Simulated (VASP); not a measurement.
# Al (an interface model) in VASP: single point with PBE

Aim: the single point of Al (an interface model) with PBE.

Everything below comes from runs of VASP 6.6.1. Logs are shortened: lines on timing, memory, paths and dates and some standing lists are left out, and cuts for length are marked.

### Step 1. The cell of the first run

The cell holds layers of an interface, 11 atoms: a = 2.857 Å, b = 2.857 Å, c = 25.663 Å, α = 90.00°, β = 90.00°, γ = 120.00°.

### Step 2. Single point, PBE

INCAR reads:

```
SYSTEM = Al
PREC = Accurate ; ENCUT = 400
EDIFF = 1E-6 ; ISMEAR = 1
SIGMA = 0.1 ; LREAL = .False.
LASPH = .True. ; NELM = 120
ALGO = Normal ; ISIF = 2
LWAVE = .False. ; LCHARG = .False.
GGA = PE ; NBANDS = 28
GGA_COMPAT = .False.
```

KPOINTS reads:

```
regular mesh
0
Gamma
  21 21 3
  0 0 0
```

POSCAR reads:

```
Al
1.0
    2.8572812558     -0.0000000290      0.0000000000
   -1.4286406028      2.4744781677      0.0000000000
    0.0000000000      0.0000000000     25.6625660210
Al
11
Direct
    0.0000000000      0.0000000000      0.0005777171
    0.3333333333      0.6666666667      0.0918515110
    0.6666666667      0.3333333333      0.1823400747
    0.0000000000      0.0000000000      0.2731089947
    0.3333333333      0.6666666667      0.3638266090
    0.6666666667      0.3333333333      0.4545454154
    0.0000000000      0.0000000000      0.5452642218
    0.3333333333      0.6666666667      0.6359818361
    0.6666666667      0.3333333333      0.7267507561
    0.0000000000      0.0000000000      0.8172393198
    0.3333333333      0.6666666667      0.9085131137
```

Potentials or basis: VASP PAW PBE potentials, release 64 (Al).

On the command line:

```console
$ cat potpaw_PBE.64/Al/POTCAR > POTCAR
$ mpirun -np 1 vasp_std > vasp.out
```

OUTCAR:

```text
SYSTEM = Al
   PREC = Accurate
   ENCUT = 400
   EDIFF = 1E-6
   ISMEAR = 1
   LREAL = .False.
   LASPH = .True.
   NELM = 120
   ISIF = 2
   GGA = PE

 ion  position               nearest neighbor table
   1  0.000  0.000  0.001-   2 2.86   2 2.86   2 2.86  11 2.88  11 2.88  11 2.88
   2  0.333  0.667  0.092-   3 2.85   3 2.85   3 2.85   1 2.86   1 2.86   1 2.86
   3  0.667  0.333  0.182-   2 2.85   2 2.85   2 2.85   4 2.85   4 2.85   4 2.85
   4  0.000  0.000  0.273-   5 2.85   5 2.85   5 2.85   3 2.85   3 2.85   3 2.85
   5  0.333  0.667  0.364-   4 2.85   4 2.85   4 2.85   6 2.85   6 2.85   6 2.85
   6  0.667  0.333  0.455-   5 2.85   5 2.85   7 2.85   7 2.85   7 2.85   5 2.85
   7  0.000  0.000  0.545-   8 2.85   8 2.85   8 2.85   6 2.85   6 2.85   6 2.85
   8  0.333  0.667  0.636-   7 2.85   7 2.85   7 2.85   9 2.85   9 2.85   9 2.85
   9  0.667  0.333  0.727-  10 2.85  10 2.85  10 2.85   8 2.85   8 2.85   8 2.85
  10  0.000  0.000  0.817-   9 2.85   9 2.85   9 2.85  11 2.86  11 2.86  11 2.86
  11  0.333  0.667  0.909-  10 2.86  10 2.86  10 2.86   1 2.88   1 2.88   1 2.88

  LATTYP: Found a hexagonal cell.
 ALAT       =     2.8572812558
 C/A-ratio  =     8.9814630495

  Lattice vectors:

 A1 = (   2.8572812558,  -0.0000000290,   0.0000000000)
 A2 = (  -1.4286406028,   2.4744781677,   0.0000000000)
 A3 = (   0.0000000000,   0.0000000000,  25.6625660210)

Analysis of symmetry for initial positions (statically):
=====================================================================
 Subroutine PRICEL returns:
 Original cell was already a primitive cell.

 Routine SETGRP: Setting up the symmetry group for a
 hexagonal supercell.

 Subroutine GETGRP returns: Found 12 space group operations
 (whereof  6 operations were pure point group operations)
 out of a pool of 24 trial point group operations.

The static configuration has the point symmetry C_3v.
 The point group associated with its full space group is D_3d.

Analysis of symmetry for dynamics (positions and initial velocities):
=====================================================================
 Subroutine PRICEL returns:
 Original cell was already a primitive cell.

 Routine SETGRP: Setting up the symmetry group for a
 hexagonal supercell.

 Subroutine GETGRP returns: Found 12 space group operations
 (whereof  6 operations were pure point group operations)
 out of a pool of 24 trial point group operations.

The dynamic configuration has the point symmetry C_3v.
 The point group associated with its full space group is D_3d.

 Subroutine INISYM returns: Found 12 space group operations
 (whereof  6 operations are pure point group operations),
 and found     1 'primitive' translations

----------------------------------------------------------------------------------------

                                     Primitive cell

  volume of cell :     181.4415

  direct lattice vectors                    reciprocal lattice vectors
     2.857281256 -0.000000029  0.000000000     0.349983049  0.202062803  0.000000000
    -1.428640603  2.474478168  0.000000000     0.000000004  0.404125613  0.000000000
     0.000000000  0.000000000 25.662566021     0.000000000  0.000000000  0.038967265

  length of vectors
     2.857281256  2.857281256 25.662566021     0.404125613  0.404125613  0.038967265

  position of ions in fractional coordinates (direct lattice)
     0.000000000  0.000000000  0.000577717
     0.333333333  0.666666667  0.091851511
     0.666666667  0.333333333  0.182340075
     0.000000000  0.000000000  0.273108995
     0.333333333  0.666666667  0.363826609
     0.666666667  0.333333333  0.454545415
     0.000000000  0.000000000  0.545264222
     0.333333333  0.666666667  0.635981836
     0.666666667  0.333333333  0.726750756
     0.000000000  0.000000000  0.817239320
     0.333333333  0.666666667  0.908513114

  ion indices of the primitive-cell ions
   primitive index   ion index
                 1           1
                 2           2
                 3           3
                 4           4
                 5           5
                 6           6
                 7           7
                 8           8
                 9           9
                10          10
                11          11

----------------------------------------------------------------------------------------

 KPOINTS: regular mesh

Automatic generation of k-mesh.
 Grid dimensions read from file:
 generate k-points for:   21   21    3

 Generating k-lattice:

  Cartesian coordinates                     Fractional coordinates (reciprocal lattice)
     0.016665859  0.009622038  0.000000000     0.047619048 -0.000000000  0.000000000
     0.000000000  0.019244077  0.000000000     0.000000000  0.047619048  0.000000000
     0.000000000  0.000000000  0.012989088     0.000000000  0.000000000  0.333333333

  Length of vectors
     0.019244077  0.019244077  0.012989088

  Shift w.r.t. Gamma in fractional coordinates (k-lattice)
     0.000000000  0.000000000  0.000000000

 Subroutine IBZKPT returns following result:
 ===========================================

 Found    133 irreducible k-points:

 Following reciprocal coordinates:
            Coordinates               Weight
  0.000000  0.000000  0.000000      1.000000
  0.047619  0.000000  0.000000      6.000000
  0.095238  0.000000  0.000000      6.000000
  0.142857 -0.000000  0.000000      6.000000
  0.190476  0.000000  0.000000      6.000000
  0.238095  0.000000  0.000000      6.000000
[... 16 lines left out ...]
  0.142857  0.095238  0.000000     12.000000
  0.190476  0.095238  0.000000     12.000000
 [... further k-points ...]
   k-points           NKPTS =    133   k-points in BZ     NKDIM =    133   number of bands    NBANDS=     28
   number of dos      NEDOS =    301   number of ions     NIONS =     11
   total plane-waves  NPLWV =  67200
   dimension x,y,z NGX =    20 NGY =   20 NGZ =  168
   dimension x,y,z NGXF=    40 NGYF=   40 NGZF=  336
   ions per type =              11
   NGX,Y,Z   is equivalent  to a cutoff of  11.64, 11.64, 10.88 a.u.
   NGXF,Y,Z  is equivalent  to a cutoff of  23.27, 23.27, 21.77 a.u.
 SYSTEM =  Al
   PREC   = accura    normal or accurate (medium, high low for compatibility)
   ISTART =      0    job   : 0-new  1-cont  2-samecut
   ICHARG =      2    charge: 1-file 2-atom 10-const
   ISPIN  =      1    spin polarized calculation?
   LNONCOLLINEAR =      F non collinear calculations
   LSORBIT =      F    spin-orbit coupling
   LASPH  =      T    aspherical Exc in radial PAW
   ENCUT  =  400.0 eV  29.40 Ry    5.42 a.u.   4.66  4.66 41.85*2*pi/ulx,y,z
   NELM   =    120;   NELMIN=  2; NELMDL= -5     # of ELM steps
   EDIFF  = 0.1E-05   stopping-criterion for ELM
   LREAL  =      F    real-space projection
[... 7 lines left out ...]
   TEBEG  =    0.0;   TEEND  =   0.0 temperature during run
   PSTRESS=    0.0 pullay stress
   NELECT =      33.0000    total number of electrons
   NUPDOWN=      -1.0000    fix difference up-down
   EMIN   =  10.00;   EMAX   =-10.00  energy-range for DOS
   EFERMI =   0.00;   METHOD = LEGACY
   ISMEAR =     1;   SIGMA  =   0.10  broadening in eV -4-tet -1-fermi 0-gaus
   EFERMI_NEDOS =   21; number of points for ismear=-14 and -15
   IALGO  =     38    algorithm
   IMIX   =      4    mixing-type and parameters
     AMIX     =   0.40;   BMIX     =  1.00
     AMIX_MAG =   1.60;   BMIX_MAG =  1.00
  volume/ion in A,a.u.               =      16.49       111.31
  Fermi-wavevector in a.u.,A,eV,Ry     =   0.927543  1.752802 11.705575  0.860335
  Thomas-Fermi vector in A             =   2.053624
   LORBIT       =      0    0 simple, 1 ext, 2 COOP (PROOUT), +10 PAW based schemes
   GGA     = PE    functional components
   LHFCALC =     F    Hartree Fock is set to
   AEXX    =    0.0000 exact exchange contribution
   IVDW    =     0    specifies the selected vdW correction
   LEPSILON=     F    determine dielectric tensor
   LRPA    =     F    only Hartree local field effects (RPA)
 non-spin polarized calculation
 Methfessel and Paxton  Order N= 1 SIGMA  =   0.10
  energy-cutoff  :      400.00
  volume of cell :      181.44
 maximum number of plane-waves:      3336
 NGX is ok and might be reduce to    20
   NGX =  9   NGY =  9   NGZ = 83

 number of electron      33.0000000 magnetization

 Free energy of the ion-electron system (eV)
  ---------------------------------------------------
  ext. energy  EPLUGINS =         0.00000000
  ---------------------------------------------------
  free energy    TOTEN  =       -41.15800464 eV

  energy without entropy =      -41.15712428  energy(sigma->0) =      -41.15771118

 E-fermi :   8.0126     XC(G=0): -10.1978

 val. band max:        8.0018563297   @ k =   0.4286   0.0476   0.3333
 cond. band min:       8.0126900603   @ k =  -0.1429  -0.4762   0.3333
 fundamental gap:      0.0108337306
 Fermi energy:         8.0126289878

 k-point     1 :       0.0000    0.0000    0.0000
  band No.  band energies     occupation
      1      -3.1364      2.00000
      2      -2.9252      2.00000
      3      -2.8912      2.00000
      4      -2.2419      2.00000
      5      -2.2307      2.00000
      6      -1.1244      2.00000
[... 20 lines left out ...]
     27      18.9324      0.00000
     28      18.9437      0.00000

 k-point     2 :       0.0476    0.0000    0.0000
  band No.  band energies     occupation
      1      -3.0816      2.00000
      2      -2.8704      2.00000
      3      -2.8365      2.00000
      4      -2.1874      2.00000
      5      -2.1762      2.00000
      6      -1.0704      2.00000
[... 20 lines left out ...]
     27      18.0400      0.00000
     28      18.1560      0.00000

 k-point     3 :       0.0952    0.0000    0.0000
  band No.  band energies     occupation
      1      -2.9173      2.00000
      2      -2.7064      2.00000
      3      -2.6724      2.00000
      4      -2.0241      2.00000
      5      -2.0129      2.00000
      6      -0.9083      2.00000
[... 616 lines left out ...]
      3      -1.8550      2.00000
      4      -1.2105      2.00000
      5      -1.1994      2.00000
      6      -0.1013      2.00000
[... 20 lines left out ...]
     27      13.8734      0.00000
     28      14.1287      0.00000

 k-point    24 :       0.1905    0.0952    0.0000
  band No.  band energies     occupation
      1      -1.6096      2.00000
      2      -1.4007      2.00000
      3      -1.3669      2.00000
      4      -0.7246      2.00000
      5      -0.7136      2.00000
      6       0.3806      2.00000
[... 20 lines left out ...]
     27      13.1117      0.00000
     28      13.2551      0.00000

 [... further k-points ...]
[... 5 lines left out ...]
  --------------------------------------------------------------------------------------
  -------------------------------------------------------------------------------------
  Total       -0.1617658     -0.1617658      0.5820123      0.0000000      0.0000000      0.0000000
  in kB       -1.4284350     -1.4284350      5.1393243      0.0000000      0.0000000      0.0000000
  external PRESSURE =       0.7608181 kB  Pullay stress =       0.0000000 kB

 VOLUME and BASIS-vectors are now :
 -----------------------------------------------------------------------------
  energy-cutoff  :      400.00
  volume of cell :      181.44
      direct lattice vectors                 reciprocal lattice vectors
     2.857281256 -0.000000029  0.000000000     0.349983049  0.202062803  0.000000000
    -1.428640603  2.474478168  0.000000000     0.000000004  0.404125613  0.000000000
     0.000000000  0.000000000 25.662566021     0.000000000  0.000000000  0.038967265

 POSITION                                       TOTAL-FORCE (eV/Angst)
 -----------------------------------------------------------------------------------
      0.00000      0.00000      0.01483        -0.000000     -0.000000      0.000508
      0.00000      1.64965      2.35715        -0.000000     -0.000000      0.000289
      1.42864      0.82483      4.67931         0.000000     -0.000000      0.000028
      0.00000      0.00000      7.00868        -0.000000     -0.000000      0.000105
      0.00000      1.64965      9.33672         0.000000     -0.000000     -0.000034
      1.42864      0.82483     11.66480        -0.000000     -0.000000     -0.000000
      0.00000      0.00000     13.99288        -0.000000     -0.000000      0.000034
      0.00000      1.64965     16.32093         0.000000      0.000000     -0.000105
      1.42864      0.82483     18.65029        -0.000000      0.000000     -0.000028
      0.00000      0.00000     20.97246         0.000000      0.000000     -0.000289
      0.00000      1.64965     23.31478         0.000000      0.000000     -0.000508
 -----------------------------------------------------------------------------------
    total drift:                               -0.000000      0.000000      0.000043

  FREE ENERGIE OF THE ION-ELECTRON SYSTEM (eV)
  ---------------------------------------------------
  free  energy   TOTEN  =       -41.1580046373 eV

  energy  without entropy=      -41.1571242780  energy(sigma->0) =      -41.15771118
```

Wall time 9 min (1 thread of Oxide Virtual Turin-like, shared host); peak memory 0.41 GiB.

Results:

| Quantity | Value |
| --- | --- |
| Free energy | -41.1580 eV |
| Pressure | 0.1 GPa |
| Band gap on the k mesh | zero (an odd number of electrons rules out a gap without spin polarisation) |
